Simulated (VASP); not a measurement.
# B2Rh (Fd-3m) in VASP: reference runs

Reference runs on B2Rh: the cell as given.

Everything below comes from runs of VASP 6.6.1. Logs are shortened: lines on timing, memory, paths and dates and some standing lists are left out, and cuts for length are marked.

**1. The structure**

Symmetry: Fd-3m, No. 227, cubic system. The conventional cell has a = 6.234 Å, b = 6.234 Å, c = 6.234 Å, α = 90.00°, β = 90.00°, γ = 90.00°. Around B (site symmetry -3m) lie 6 B at 2.20 Å. Rh (site symmetry -43m) has 12 B at 2.58 Å and 4 Rh at 2.70 Å as nearest neighbours.

The cell was built by a generator and needn't be a form met in nature.

**2. Single point, PBE**

File INCAR:

```
  ALGO = Normal
  EDIFF = 1E-7
  ENCUT = 520
  GGA = PE
  ISIF = 2
  ISMEAR = -1
  LASPH = T
  LCHARG = F
  LREAL = F
  LWAVE = F
  NBANDS = 30
  NELM = 80
  PREC = Accurate
  SIGMA = 0.05
```

File KPOINTS:

```
k-points
0
Gamma
  7 7 7
```

File POSCAR:

```
B2Rh
1.0
    0.0000000000      3.1169279700      3.1169279700
    3.1169279700      0.0000000000      3.1169279700
    3.1169279700      3.1169279700      0.0000000000
B Rh
4 2
Direct
    0.6250000000      0.1250000000      0.6250000000
    0.6250000000      0.6250000000      0.1250000000
    0.1250000000      0.6250000000      0.6250000000
    0.6250000000      0.6250000000      0.6250000000
    0.2500000000      0.2500000000      0.2500000000
    0.0000000000      0.0000000000      0.0000000000
```

Potentials or basis: VASP PAW PBE potentials, release 64 (B, Rh_pv).

Started as:

```sh
$ cat potpaw_PBE.64/B/POTCAR potpaw_PBE.64/Rh_pv/POTCAR > POTCAR
$ mpirun -np 1 vasp_std > vasp.out
```

OUTCAR:

```text
EDIFF = 1E-7
   ENCUT = 520
   GGA = PE
   ISIF = 2
   ISMEAR = -1
   LASPH = T
   LREAL = F
   NELM = 80
   PREC = Accurate

 ion  position               nearest neighbor table
   1  0.625  0.125  0.625-   5 2.58   5 2.58   6 2.58   6 2.58   5 2.58   6 2.58
   2  0.625  0.625  0.125-   5 2.58   5 2.58   6 2.58   6 2.58   5 2.58   6 2.58
   3  0.125  0.625  0.625-   5 2.58   5 2.58   6 2.58   6 2.58   5 2.58   6 2.58
   4  0.625  0.625  0.625-   5 2.58   5 2.58   5 2.58   6 2.58   6 2.58   6 2.58
   5  0.250  0.250  0.250-   1 2.58   3 2.58   4 2.58   2 2.58   3 2.58   4 2.58   1 2.58   2 2.58
                             4 2.58   1 2.58   2 2.58   3 2.58   6 2.70   6 2.70   6 2.70   6 2.70
   6  0.000  0.000  0.000-   1 2.58   2 2.58   4 2.58   2 2.58   3 2.58   4 2.58   1 2.58   3 2.58
                             4 2.58   1 2.58   2 2.58   3 2.58   5 2.70   5 2.70   5 2.70   5 2.70

  LATTYP: Found a face centered cubic cell.
 ALAT       =     6.2338559400

  Lattice vectors:

 A1 = (   0.0000000000,   3.1169279700,   3.1169279700)
 A2 = (   3.1169279700,   0.0000000000,   3.1169279700)
 A3 = (   3.1169279700,   3.1169279700,   0.0000000000)

Analysis of symmetry for initial positions (statically):
=====================================================================
 Subroutine PRICEL returns:
 Original cell was already a primitive cell.

 Routine SETGRP: Setting up the symmetry group for a
 face centered cubic supercell.

 Subroutine GETGRP returns: Found 48 space group operations
 (whereof 24 operations were pure point group operations)
 out of a pool of 48 trial point group operations.

The static configuration has the point symmetry T_d .
 The point group associated with its full space group is O_h .

Analysis of symmetry for dynamics (positions and initial velocities):
=====================================================================
 Subroutine PRICEL returns:
 Original cell was already a primitive cell.

 Routine SETGRP: Setting up the symmetry group for a
 face centered cubic supercell.

 Subroutine GETGRP returns: Found 48 space group operations
 (whereof 24 operations were pure point group operations)
 out of a pool of 48 trial point group operations.

The dynamic configuration has the point symmetry T_d .
 The point group associated with its full space group is O_h .

 Subroutine INISYM returns: Found 48 space group operations
 (whereof 24 operations are pure point group operations),
 and found     1 'primitive' translations

----------------------------------------------------------------------------------------

                                     Primitive cell

  volume of cell :      60.5634

  direct lattice vectors                    reciprocal lattice vectors
     0.000000000  3.116927970  3.116927970    -0.160414358  0.160414358  0.160414358
     3.116927970  0.000000000  3.116927970     0.160414358 -0.160414358  0.160414358
     3.116927970  3.116927970  0.000000000     0.160414358  0.160414358 -0.160414358

  length of vectors
     4.408001808  4.408001808  4.408001808     0.277845819  0.277845819  0.277845819

  position of ions in fractional coordinates (direct lattice)
     0.625000000  0.125000000  0.625000000
     0.625000000  0.625000000  0.125000000
     0.125000000  0.625000000  0.625000000
     0.625000000  0.625000000  0.625000000
     0.250000000  0.250000000  0.250000000
     0.000000000  0.000000000  0.000000000

  ion indices of the primitive-cell ions
   primitive index   ion index
                 1           1
                 2           2
                 3           3
                 4           4
                 5           5
                 6           6

----------------------------------------------------------------------------------------

 KPOINTS: k-points

Automatic generation of k-mesh.
 Grid dimensions read from file:
 generate k-points for:    7    7    7

 Generating k-lattice:

  Cartesian coordinates                     Fractional coordinates (reciprocal lattice)
    -0.022916337  0.022916337  0.022916337     0.142857143  0.000000000  0.000000000
     0.022916337 -0.022916337  0.022916337     0.000000000  0.142857143  0.000000000
     0.022916337  0.022916337 -0.022916337     0.000000000  0.000000000  0.142857143

  Length of vectors
     0.039692260  0.039692260  0.039692260

  Shift w.r.t. Gamma in fractional coordinates (k-lattice)
     0.000000000  0.000000000  0.000000000

 Subroutine IBZKPT returns following result:
 ===========================================

 Found     20 irreducible k-points:

 Following reciprocal coordinates:
            Coordinates               Weight
  0.000000  0.000000  0.000000      1.000000
  0.142857  0.000000  0.000000      8.000000
  0.285714  0.000000  0.000000      8.000000
  0.428571  0.000000  0.000000      8.000000
  0.142857  0.142857  0.000000      6.000000
  0.285714  0.142857  0.000000     24.000000
[... 12 lines left out ...]
 -0.428571  0.428571  0.142857     24.000000
 -0.285714  0.428571  0.142857     24.000000
   k-points           NKPTS =     20   k-points in BZ     NKDIM =     20   number of bands    NBANDS=     30
   number of dos      NEDOS =    301   number of ions     NIONS =      6
   total plane-waves  NPLWV =  46656
   dimension x,y,z NGX =    36 NGY =   36 NGZ =   36
   dimension x,y,z NGXF=    72 NGYF=   72 NGZF=   72
   ions per type =               4   2
   NGX,Y,Z   is equivalent  to a cutoff of  13.58, 13.58, 13.58 a.u.
   NGXF,Y,Z  is equivalent  to a cutoff of  27.15, 27.15, 27.15 a.u.
 SYSTEM =  unknown system
   PREC   = accura    normal or accurate (medium, high low for compatibility)
   ISTART =      0    job   : 0-new  1-cont  2-samecut
   ICHARG =      2    charge: 1-file 2-atom 10-const
   ISPIN  =      1    spin polarized calculation?
   LNONCOLLINEAR =      F non collinear calculations
   LSORBIT =      F    spin-orbit coupling
   LASPH  =      T    aspherical Exc in radial PAW
   ENCUT  =  520.0 eV  38.22 Ry    6.18 a.u.   8.20  8.20  8.20*2*pi/ulx,y,z
   NELM   =     80;   NELMIN=  2; NELMDL= -5     # of ELM steps
   EDIFF  = 0.1E-06   stopping-criterion for ELM
   LREAL  =      F    real-space projection
   EDIFFG = 0.1E-05   stopping-criterion for IOM
   NSW    =      0    number of steps for IOM
   IBRION =     -1    ionic relax: 0-MD 1-quasi-New 2-CG
   NFREE  =      0    steps in history (QN), initial steepest desc. (CG)
   ISIF   =      2    stress and relaxation
   ISYM   =      2    0-nonsym 1-usesym 2-fastsym
   POTIM  = 0.5000    time-step for ionic-motion
   TEBEG  =    0.0;   TEEND  =   0.0 temperature during run
   PSTRESS=    0.0 pullay stress
   NELECT =      42.0000    total number of electrons
   NUPDOWN=      -1.0000    fix difference up-down
   EMIN   =  10.00;   EMAX   =-10.00  energy-range for DOS
   EFERMI =   0.00;   METHOD = LEGACY
   ISMEAR =    -1;   SIGMA  =   0.05  broadening in eV -4-tet -1-fermi 0-gaus
   EFERMI_NEDOS =   21; number of points for ismear=-14 and -15
   IALGO  =     38    algorithm
   IMIX   =      4    mixing-type and parameters
     AMIX     =   0.40;   BMIX     =  1.00
     AMIX_MAG =   1.60;   BMIX_MAG =  1.00
  volume/ion in A,a.u.               =      10.09        68.12
  Fermi-wavevector in a.u.,A,eV,Ry     =   1.449065  2.738336 28.569364  2.099789
  Thomas-Fermi vector in A             =   2.566834
   LORBIT       =      0    0 simple, 1 ext, 2 COOP (PROOUT), +10 PAW based schemes
   GGA     = PE    functional components
   LHFCALC =     F    Hartree Fock is set to
   AEXX    =    0.0000 exact exchange contribution
   IVDW    =     0    specifies the selected vdW correction
   LEPSILON=     F    determine dielectric tensor
   LRPA    =     F    only Hartree local field effects (RPA)
 non-spin polarized calculation
  energy-cutoff  :      520.00
  volume of cell :       60.56
 maximum number of plane-waves:      1647
 NGX is ok and might be reduce to    36
   NGX = 17   NGY = 17   NGZ = 17

 number of electron      42.0000006 magnetization

 Free energy of the ion-electron system (eV)
  ---------------------------------------------------
  ext. energy  EPLUGINS =         0.00000000
  ---------------------------------------------------
  free energy    TOTEN  =       -36.17575074 eV

  energy without entropy =      -36.15069887  energy(sigma->0) =      -36.16322480

 E-fermi :   9.4740     XC(G=0): -12.7184

 val. band max:        9.4618556783   @ k =   0.1429   0.0000   0.0000
 cond. band min:       9.4960658826   @ k =  -0.4286   0.4286   0.1429
 fundamental gap:      0.0342102043
 Fermi energy:         9.4740184018

 k-point     1 :       0.0000    0.0000    0.0000
  band No.  band energies     occupation
      1     -37.3305      2.00000
      2     -37.3305      2.00000
      3     -37.3305      2.00000
      4     -37.1306      2.00000
      5     -37.1306      2.00000
      6     -37.1306      2.00000
[... 22 lines left out ...]
     29      15.4978      0.00000
     30      15.4978      0.00000

 k-point     2 :       0.1429    0.0000    0.0000
  band No.  band energies     occupation
      1     -37.3346      2.00000
      2     -37.3346      2.00000
      3     -37.3292      2.00000
      4     -37.1326      2.00000
      5     -37.1265      2.00000
      6     -37.1265      2.00000
[... 22 lines left out ...]
     29      15.9502      0.00000
     30      15.9502      0.00000

 k-point     3 :       0.2857    0.0000    0.0000
  band No.  band energies     occupation
      1     -37.3435      2.00000
      2     -37.3435      2.00000
      3     -37.3262      2.00000
      4     -37.1372      2.00000
      5     -37.1178      2.00000
      6     -37.1178      2.00000
[... 550 lines left out ...]
     29      14.8175      0.00000
     30      16.2976      0.00000

 k-point    20 :      -0.2857    0.4286    0.1429
  band No.  band energies     occupation
      1     -37.3745      2.00000
      2     -37.3673      2.00000
      3     -37.2527      2.00000
      4     -37.2113      2.00000
      5     -37.0947      2.00000
      6     -37.0883      2.00000
[... 22 lines left out ...]
     29      15.9746      0.00000
     30      16.3443      0.00000

------------------------ aborting loop because EDIFF is reached ----------------------------------------

  FORCE on cell =-STRESS in cart. coord.  units (eV):
  Direction    XX          YY          ZZ          XY          YZ          ZX
  --------------------------------------------------------------------------------------
  -------------------------------------------------------------------------------------
  Total      -12.4451880    -12.4451880    -12.4451880     -0.0000000      0.0000000      0.0000000
  in kB     -329.2317788   -329.2317788   -329.2317788     -0.0000000      0.0000000      0.0000000
  external PRESSURE =    -329.2317788 kB  Pullay stress =       0.0000000 kB

 VOLUME and BASIS-vectors are now :
 -----------------------------------------------------------------------------
  energy-cutoff  :      520.00
  volume of cell :       60.56
      direct lattice vectors                 reciprocal lattice vectors
     0.000000000  3.116927970  3.116927970    -0.160414358  0.160414358  0.160414358
     3.116927970  0.000000000  3.116927970     0.160414358 -0.160414358  0.160414358
     3.116927970  3.116927970  0.000000000     0.160414358  0.160414358 -0.160414358

 POSITION                                       TOTAL-FORCE (eV/Angst)
 -----------------------------------------------------------------------------------
      2.33770      3.89616      2.33770         0.000000      0.000000      0.000000
      2.33770      2.33770      3.89616         0.000000      0.000000      0.000000
      3.89616      2.33770      2.33770         0.000000      0.000000      0.000000
      3.89616      3.89616      3.89616         0.000000      0.000000      0.000000
      1.55846      1.55846      1.55846        -0.000000     -0.000000     -0.000000
      0.00000      0.00000      0.00000         0.000000      0.000000      0.000000
 -----------------------------------------------------------------------------------
    total drift:                                0.000000     -0.000000     -0.000000

  FREE ENERGIE OF THE ION-ELECTRON SYSTEM (eV)
  ---------------------------------------------------
  free  energy   TOTEN  =       -36.1757507369 eV

  energy  without entropy=      -36.1506988654  energy(sigma->0) =      -36.16322480
```

Wall time 28 s (1 thread of AMD EPYC 9R45 (Zen 5), shared host); peak memory 0.18 GiB.

Results:

```yaml
Free_energy: -36.1758 eV
Pressure: -32.9 GPa
Band_gap_on_the_k_mesh: none (metal or under the smearing width)
```

Caveat: the pressure on the cell as given is tens of GPa.
